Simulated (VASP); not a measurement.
A convergence study with VASP on YN (rock salt): a few settings are varied, all else stays as given below, so the limit is that of these other settings.

```
CELL_PARAMETERS angstrom
      0.00000     2.44000     2.44000
      2.44000     0.00000     2.44000
      2.44000     2.44000     0.00000
ATOMIC_POSITIONS crystal
  Y  0.00000 0.00000 0.00000
  N  0.50000 0.50000 0.50000
```

The numbers are results of HSE06 screened hybrid, VASP's PBE PAW potentials (set 64) (plane waves; VASP), not measurements. The last row used: 520 eV cut-off, 4×4×4 Γ-centred mesh, Gaussian smearing of 0.050 eV, potentials Y_sv N.

Gaps are read on the run's mesh, which can miss a band edge.

| setting | E (eV/atom) | pressure (GPa) | gap on the mesh (eV) | electronic steps |
|---|---|---|---|---|
| ENCUT = 300, PRECFOCK = Fast | [?] | [?] | 1.059 | 18 |
| ENCUT = 400, PRECFOCK = Fast | [?] | -2.20 | 1.093 | 18 |
| ENCUT = 300, PRECFOCK = Normal | -10.6522 | -13.83 | 1.059 | 19 |
| ENCUT = 400, PRECFOCK = Normal | -10.6468 | -2.20 | 1.093 | 18 |
| ENCUT = 520, PRECFOCK = Normal | -10.6475 | 0.28 | 1.089 | 18 |
| ENCUT = 300, PRECFOCK = Accurate | -10.6522 | -13.83 | 1.059 | 19 |
| ENCUT = 400, PRECFOCK = Accurate | -10.6468 | -2.20 | 1.093 | 18 |
| ENCUT = 520, PRECFOCK = Accurate | -10.6475 | 0.28 | 1.089 | 18 |

### Question
What belongs in the gaps?

### Answer

- ENCUT = 300, PRECFOCK = Fast, E (eV/atom): -10.6517
- ENCUT = 300, PRECFOCK = Fast, pressure (GPa): -13.84
- ENCUT = 400, PRECFOCK = Fast, E (eV/atom): -10.6469

Left out are rungs that failed or repeat a setting and relaxations that didn't move; long series are thinned to 24 rows.

The compound is YN in the rock salt structure. The cell was not relaxed at this level.
